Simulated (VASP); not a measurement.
Here is a VASP 6.6.1 calculation.

POSCAR

```
AcS
1.0
    3.7093267189      0.0000000000      0.0000000000
    0.0000000000      3.7093267189      0.0000000000
    0.0000000000      0.0000000000      3.7093267189
Ac S
1 1
Direct
    0.0000000000      0.0000000000      0.0000000000
    0.5000000000      0.5000000000      0.5000000000
```

Contents of INCAR.step1:

```
ALGO = Normal ; EDIFF = 1E-4
ENCUT = 520 ; GGA = PE
ISMEAR = 0 ; LASPH = T
LCHARG = F ; LREAL = F
LWAVE = T ; NBANDS = 16
NELM = 100 ; PREC = Accurate
SIGMA = 0.05
```

INCAR.step2

```
ALGO = Normal ; EDIFF = 1E-7
ENCUT = 520 ; ISIF = 2
ISMEAR = 0 ; ISTART = 1
LASPH = T ; LCHARG = F
LMIXTAU = T ; LREAL = F
LWAVE = F ; METAGGA = R2SCAN
NBANDS = 16 ; NELM = 100
PREC = Accurate ; SIGMA = 0.05
```

KPOINTS

```
k-points
0
Gamma
  10 10 10
```

Potentials or basis: VASP PAW PBE potentials, release 64 (Ac, S).

Run with:

```sh
$ cat potpaw_PBE.64/Ac/POTCAR potpaw_PBE.64/S/POTCAR > POTCAR
$ cp INCAR.step1 INCAR
$ mpirun -np 1 vasp_std > vasp.out
$ cp INCAR.step2 INCAR
$ mpirun -np 1 vasp_std > vasp.out
```

Task: Estimate the pressure.

Result: 0.4 GPa.

Task: Estimate the band gap on the k mesh.

Result: None (metal or under the smearing width).

Caveat: the PAW data sets were made with another functional, which shifts forces and pressure a little; spin-orbit coupling is left out, which moves the levels of the heavy elements.

Run time: the r2SCAN single point behind this (2 atoms in its input) took 1.7 min (wall time) on one MPI rank of Intel Xeon Platinum 8488C (Sapphire Rapids). The host was shared with other jobs, which can slow a run.
